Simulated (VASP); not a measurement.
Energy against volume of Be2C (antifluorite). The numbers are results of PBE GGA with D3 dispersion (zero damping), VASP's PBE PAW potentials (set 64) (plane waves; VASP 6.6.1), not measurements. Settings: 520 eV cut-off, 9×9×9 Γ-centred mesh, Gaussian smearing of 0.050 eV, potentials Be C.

```tsv
V (Å³/atom)	E (eV/atom)
6.216	-6.00077
6.414	-6.01395
6.612	-6.01819
6.811	-6.01465
```

Q: Fit these four points and predict the energy of the run at 7.009 Å³/atom.

A: A cubic in V^(−2/3), the third-order Birch-Murnaghan form, passes through the four points with V0 = 6.62 Å³/atom and B0 = 208 GPa, and gives -6.0044 eV/atom there. The run gave -6.0043 eV/atom, +0.1 meV/atom from the fit; all five points give B0 = 209 GPa.

The compound is Be2C in the antifluorite structure. It was relaxed first.
